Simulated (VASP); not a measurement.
Level of theory: PBE GGA, VASP's PBE PAW potentials (set 64) (plane waves; VASP).

Input for VASP

INCAR:
```
! general
SYSTEM          =Ir
PREC            =Accurate
ENCUT           =400
LREAL           =F
LASPH           =T

! electronic loop
EDIFF           =1E-7
NELM            =100
ALGO            =Normal
LMAXMIX         =6

! smearing
ISMEAR          =1
SIGMA           =0.1

! functional
GGA             =PE

! ions
IBRION          =6
NSW             =1
ISIF            =2
POTIM           =0.015
NFREE           =2

! output
LWAVE           =F
LCHARG          =F

! other
LPHON_DISPERSION=T
```

### POSCAR
```
Ir
1
    0.0000000000     7.6924749256     7.6924749256
    7.6924749256     0.0000000000     7.6924749256
    7.6924749256     7.6924749256     0.0000000000
Ir
64
Direct
  0.0000000000   0.0000000000   0.0000000000
  0.0000000000   0.0000000000   0.2500000000
  0.0000000000   0.0000000000   0.5000000000
  0.0000000000   0.0000000000   0.7500000000
  0.0000000000   0.2500000000   0.0000000000
  0.0000000000   0.2500000000   0.2500000000
  0.0000000000   0.2500000000   0.5000000000
  0.0000000000   0.2500000000   0.7500000000
  0.0000000000   0.5000000000   0.0000000000
  0.0000000000   0.5000000000   0.2500000000
  0.0000000000   0.5000000000   0.5000000000
  0.0000000000   0.5000000000   0.7500000000
  0.0000000000   0.7500000000   0.0000000000
  0.0000000000   0.7500000000   0.2500000000
  0.0000000000   0.7500000000   0.5000000000
  0.0000000000   0.7500000000   0.7500000000
  0.2500000000   0.0000000000   0.0000000000
  0.2500000000   0.0000000000   0.2500000000
  0.2500000000   0.0000000000   0.5000000000
  0.2500000000   0.0000000000   0.7500000000
  0.2500000000   0.2500000000   0.0000000000
  0.2500000000   0.2500000000   0.2500000000
  0.2500000000   0.2500000000   0.5000000000
  0.2500000000   0.2500000000   0.7500000000
  0.2500000000   0.5000000000   0.0000000000
  0.2500000000   0.5000000000   0.2500000000
  0.2500000000   0.5000000000   0.5000000000
  0.2500000000   0.5000000000   0.7500000000
  0.2500000000   0.7500000000   0.0000000000
  0.2500000000   0.7500000000   0.2500000000
  0.2500000000   0.7500000000   0.5000000000
  0.2500000000   0.7500000000   0.7500000000
  0.5000000000   0.0000000000   0.0000000000
  0.5000000000   0.0000000000   0.2500000000
  0.5000000000   0.0000000000   0.5000000000
  0.5000000000   0.0000000000   0.7500000000
  0.5000000000   0.2500000000   0.0000000000
  0.5000000000   0.2500000000   0.2500000000
  0.5000000000   0.2500000000   0.5000000000
  0.5000000000   0.2500000000   0.7500000000
  0.5000000000   0.5000000000   0.0000000000
  0.5000000000   0.5000000000   0.2500000000
  0.5000000000   0.5000000000   0.5000000000
  0.5000000000   0.5000000000   0.7500000000
  0.5000000000   0.7500000000   0.0000000000
  0.5000000000   0.7500000000   0.2500000000
  0.5000000000   0.7500000000   0.5000000000
  0.5000000000   0.7500000000   0.7500000000
  0.7500000000   0.0000000000   0.0000000000
  0.7500000000   0.0000000000   0.2500000000
  0.7500000000   0.0000000000   0.5000000000
  0.7500000000   0.0000000000   0.7500000000
  0.7500000000   0.2500000000   0.0000000000
  0.7500000000   0.2500000000   0.2500000000
  0.7500000000   0.2500000000   0.5000000000
  0.7500000000   0.2500000000   0.7500000000
  0.7500000000   0.5000000000   0.0000000000
  0.7500000000   0.5000000000   0.2500000000
  0.7500000000   0.5000000000   0.5000000000
  0.7500000000   0.5000000000   0.7500000000
  0.7500000000   0.7500000000   0.0000000000
  0.7500000000   0.7500000000   0.2500000000
  0.7500000000   0.7500000000   0.5000000000
  0.7500000000   0.7500000000   0.7500000000
```

### QPOINTS
```
k-points along high-symmetry lines
13
Line-mode
Cartesian
  0.000000   0.000000   0.000000 ! GAMMA
  0.000000   0.259994   0.000000 ! X

  0.000000   0.259994   0.000000 ! X
  0.064999   0.259994   0.064999 ! U

  0.194996   0.194996   0.000000 ! K
  0.000000   0.000000   0.000000 ! GAMMA

  0.000000   0.000000   0.000000 ! GAMMA
  0.129997   0.129997   0.129997 ! L

  0.129997   0.129997   0.129997 ! L
  0.129997   0.259994   0.000000 ! W

  0.129997   0.259994   0.000000 ! W
  0.000000   0.259994   0.000000 ! X
```

### KPOINTS
```
K-points
0
gamma
 3 3 3
```

POTCAR, in this order: Ir (PBE.64 set). Program: vasp_std.

The run wrote:

### OSZICAR
```
       N       E                     dE             d eps       ncg     rms          rms(c)
DAV:   1     0.590530117122E+04    0.59053E+04   -0.21332E+05  2760   0.137E+03
DAV:   2    -0.111256005933E+03   -0.60166E+04   -0.58411E+04  2760   0.489E+02
DAV:   3    -0.562229629255E+03   -0.45097E+03   -0.39675E+03  3423   0.126E+02
DAV:   4    -0.601675047287E+03   -0.39445E+02   -0.37506E+02  3976   0.337E+01
DAV:   5    -0.602990322796E+03   -0.13153E+01   -0.12850E+01  3672   0.549E+00    0.119E+02
DAV:   6    -0.573155189547E+03    0.29835E+02   -0.59289E+01  3336   0.202E+01    0.494E+01
DAV:   7    -0.567489071325E+03    0.56661E+01   -0.22457E+01  3703   0.115E+01    0.115E+01
DAV:   8    -0.567132235523E+03    0.35684E+00   -0.45684E-01  3616   0.144E+00    0.143E+00
DAV:   9    -0.567109557523E+03    0.22678E-01   -0.94092E-02  3215   0.887E-01    0.141E-01
DAV:  10    -0.567110262244E+03   -0.70472E-03   -0.24435E-03  4063   0.104E-01    0.142E-01
DAV:  11    -0.567110354107E+03   -0.91863E-04   -0.18651E-04  3814   0.242E-02    0.376E-03
DAV:  12    -0.567110353312E+03    0.79549E-06   -0.58256E-06  3527   0.339E-03    0.325E-03
DAV:  13    -0.567110350303E+03    0.30094E-05   -0.43337E-07  2352   0.109E-03    0.566E-04
DAV:  14    -0.567110350302E+03    0.85856E-09   -0.65984E-08  1758   0.644E-04
   1 F= -.56711035E+03 E0= -.56712800E+03  d E =0.529530E-01
 Found     1 degrees of freedom:
       N       E                     dE             d eps       ncg     rms          rms(c)
DAV:   1    -0.567107313932E+03    0.30364E-02   -0.93602E-01  4172   0.135E+00    0.120E-01
DAV:   2    -0.567108548561E+03   -0.12346E-02   -0.12578E-02  5069   0.262E-01    0.148E-01
DAV:   3    -0.567108502481E+03    0.46080E-04   -0.64569E-04  6103   0.764E-02    0.101E-01
DAV:   4    -0.567108464504E+03    0.37977E-04   -0.78949E-05  6152   0.317E-02    0.985E-02
DAV:   5    -0.567108428963E+03    0.35542E-04   -0.23432E-04  6264   0.450E-02    0.686E-02
DAV:   6    -0.567108387120E+03    0.41843E-04   -0.13958E-04  6664   0.484E-02    0.231E-02
DAV:   7    -0.567108384535E+03    0.25842E-05   -0.33441E-05  6544   0.231E-02    0.136E-02
DAV:   8    -0.567108382914E+03    0.16216E-05   -0.55388E-06  6375   0.988E-03    0.658E-03
DAV:   9    -0.567108382771E+03    0.14237E-06   -0.14227E-06  6255   0.469E-03    0.478E-03
DAV:  10    -0.567108382653E+03    0.11807E-06   -0.90228E-07  5471   0.308E-03    0.179E-03
DAV:  11    -0.567108382615E+03    0.38555E-07   -0.92940E-08  2308   0.155E-03
   2 F= -.56710838E+03 E0= -.56712602E+03  d E =0.529131E-01
       N       E                     dE             d eps       ncg     rms          rms(c)
DAV:   1    -0.567104430997E+03    0.39517E-02   -0.33316E+00  4156   0.239E+00    0.263E-01
DAV:   2    -0.567109145855E+03   -0.47149E-02   -0.48463E-02  5381   0.524E-01    0.311E-01
DAV:   3    -0.567108832312E+03    0.31354E-03   -0.22536E-03  6280   0.169E-01    0.196E-01
DAV:   4    -0.567108657361E+03    0.17495E-03   -0.44038E-04  6376   0.771E-02    0.186E-01
DAV:   5    -0.567108565405E+03    0.91956E-04   -0.87825E-04  6336   0.944E-02    0.136E-01
DAV:   6    -0.567108407010E+03    0.15840E-03   -0.53996E-04  6664   0.953E-02    0.492E-02
DAV:   7    -0.567108388427E+03    0.18583E-04   -0.13161E-04  6520   0.468E-02    0.235E-02
DAV:   8    -0.567108384269E+03    0.41577E-05   -0.23549E-05  6351   0.188E-02    0.136E-02
DAV:   9    -0.567108382912E+03    0.13567E-05   -0.61689E-06  6512   0.103E-02    0.794E-03
DAV:  10    -0.567108382848E+03    0.63883E-07   -0.25395E-06  6144   0.558E-03    0.441E-03
DAV:  11    -0.567108382639E+03    0.20915E-06   -0.67818E-07  5272   0.374E-03    0.195E-03
DAV:  12    -0.567108382618E+03    0.21522E-07   -0.98200E-08  2314   0.136E-03
   3 F= -.56710838E+03 E0= -.56712602E+03  d E =0.529131E-01
```

File OUTCAR:
```
------------------------ aborting loop because EDIFF is reached ----------------------------------------
  FORCE on cell =-STRESS in cart. coord.  units (eV):
  Direction    XX          YY          ZZ          XY          YZ          ZX
  --------------------------------------------------------------------------------------
  Total       40.4009756     40.3947584     40.3947584      0.0000000      0.0000000      0.0000000
  in kB       71.1007484     71.0898068     71.0898068      0.0000000      0.0000000      0.0000000
  external PRESSURE =      71.0934540 kB  Pullay stress =       0.0000000 kB
  volume of cell :      910.39
      direct lattice vectors                 reciprocal lattice vectors
     0.000000000  7.692474926  7.692474926    -0.064998587  0.064998587  0.064998587
     7.692474926  0.000000000  7.692474926     0.064998587 -0.064998587  0.064998587
     7.692474926  7.692474926  0.000000000     0.064998587  0.064998587 -0.064998587
 POSITION                                       TOTAL-FORCE (eV/Angst)
 -----------------------------------------------------------------------------------
     -0.01500      0.00000      0.00000         0.262465     -0.000000     -0.000000
      1.92312      1.92312      0.00000        -0.025456     -0.025789     -0.000000
      3.84624      3.84624      0.00000        -0.005038     -0.004942     -0.000000
      5.76936      5.76936      0.00000        -0.027022     -0.027663     -0.000000
      1.92312      0.00000      1.92312        -0.025456     -0.000000     -0.025789
      3.84624      1.92312      1.92312        -0.002153     -0.001574     -0.001574
      5.76936      3.84624      1.92312        -0.001062     -0.001618      0.000700
      7.69247      5.76936      1.92312         0.002229      0.000274     -0.000274
      3.84624      0.00000      3.84624        -0.005038     -0.000000     -0.004942
      5.76936      1.92312      3.84624        -0.001062      0.000700     -0.001618
      7.69247      3.84624      3.84624        -0.000073     -0.000000     -0.000000
      9.61559      5.76936      3.84624        -0.000978      0.000708     -0.001642
      5.76936      0.00000      5.76936        -0.027022     -0.000000     -0.027663
      7.69247      1.92312      5.76936         0.002229     -0.000274      0.000274
      9.61559      3.84624      5.76936        -0.000978     -0.001642      0.000708
     11.53871      5.76936      5.76936        -0.002143     -0.001682     -0.001682
      0.00000      1.92312      1.92312         0.002229     -0.000274     -0.000274
      1.92312      3.84624      1.92312        -0.000978     -0.001642     -0.000708
      3.84624      5.76936      1.92312        -0.002143     -0.001682      0.001682
      5.76936      7.69247      1.92312        -0.027022     -0.000000      0.027663
      1.92312      1.92312      3.84624        -0.000978     -0.000708     -0.001642
      3.84624      3.84624      3.84624        -0.001883     -0.000000     -0.000000
      5.76936      5.76936      3.84624        -0.001062     -0.000700      0.001618
      7.69247      7.69247      3.84624         0.004440     -0.000000     -0.000005
      3.84624      1.92312      5.76936        -0.002143      0.001682     -0.001682
      5.76936      3.84624      5.76936        -0.001062      0.001618     -0.000700
      7.69247      5.76936      5.76936         0.000487     -0.000034     -0.000034
      9.61559      7.69247      5.76936         0.000138     -0.000000     -0.001315
      5.76936      1.92312      7.69247        -0.027022      0.027663     -0.000000
      7.69247      3.84624      7.69247         0.004440     -0.000005     -0.000000
      9.61559      5.76936      7.69247         0.000138     -0.001315     -0.000000
     11.53871      7.69247      7.69247        -0.011919     -0.000000     -0.000000
      0.00000      3.84624      3.84624        -0.000073     -0.000000     -0.000000
      1.92312      5.76936      3.84624        -0.000978      0.000708      0.001642
      3.84624      7.69247      3.84624        -0.005038     -0.000000      0.004942
      5.76936      9.61559      3.84624        -0.001062      0.000700      0.001618
      1.92312      3.84624      5.76936        -0.000978      0.001642      0.000708
      3.84624      5.76936      5.76936        -0.002153      0.001574      0.001574
      5.76936      7.69247      5.76936         0.000117     -0.000000      0.001267
      7.69247      9.61559      5.76936         0.000487      0.000034     -0.000034
      3.84624      3.84624      7.69247        -0.005038      0.004942     -0.000000
      5.76936      5.76936      7.69247         0.000117      0.001267     -0.000000
      7.69247      7.69247      7.69247        -0.001012     -0.000000     -0.000000
      9.61559      9.61559      7.69247         0.000138      0.001315     -0.000000
      5.76936      3.84624      9.61559        -0.001062      0.001618      0.000700
      7.69247      5.76936      9.61559         0.000487     -0.000034      0.000034
      9.61559      7.69247      9.61559         0.000138     -0.000000      0.001315
     11.53871      9.61559      9.61559        -0.002143      0.001682      0.001682
      0.00000      5.76936      5.76936         0.002229      0.000274      0.000274
      1.92312      7.69247      5.76936        -0.025456     -0.000000      0.025789
      3.84624      9.61559      5.76936        -0.002153     -0.001574      0.001574
      5.76936     11.53871      5.76936        -0.001062     -0.001618     -0.000700
      1.92312      5.76936      7.69247        -0.025456      0.025789     -0.000000
      3.84624      7.69247      7.69247        -0.011701     -0.000000     -0.000000
      5.76936      9.61559      7.69247         0.000117     -0.001267     -0.000000
      7.69247     11.53871      7.69247         0.004440      0.000005     -0.000000
      3.84624      5.76936      9.61559        -0.002153      0.001574     -0.001574
      5.76936      7.69247      9.61559         0.000117     -0.000000     -0.001267
      7.69247      9.61559      9.61559         0.000487      0.000034      0.000034
      9.61559     11.53871      9.61559        -0.000978      0.001642     -0.000708
      5.76936      5.76936     11.53871        -0.001062     -0.000700     -0.001618
      7.69247      7.69247     11.53871         0.004440     -0.000000      0.000005
      9.61559      9.61559     11.53871        -0.000978     -0.000708      0.001642
     11.53871     11.53871     11.53871        -0.001883     -0.000000     -0.000000
 -----------------------------------------------------------------------------------
    total drift:                                0.000017     -0.000000     -0.000000
  FREE ENERGIE OF THE ION-ELECTRON SYSTEM (eV)
  ---------------------------------------------------
  free  energy   TOTEN  =      -567.1083826175 eV

  energy  without entropy=     -567.1612956786  energy(sigma->0) =     -567.12602030
```
(Selected blocks of OUTCAR.)

The cell is a supercell, built from Ir (fcc).
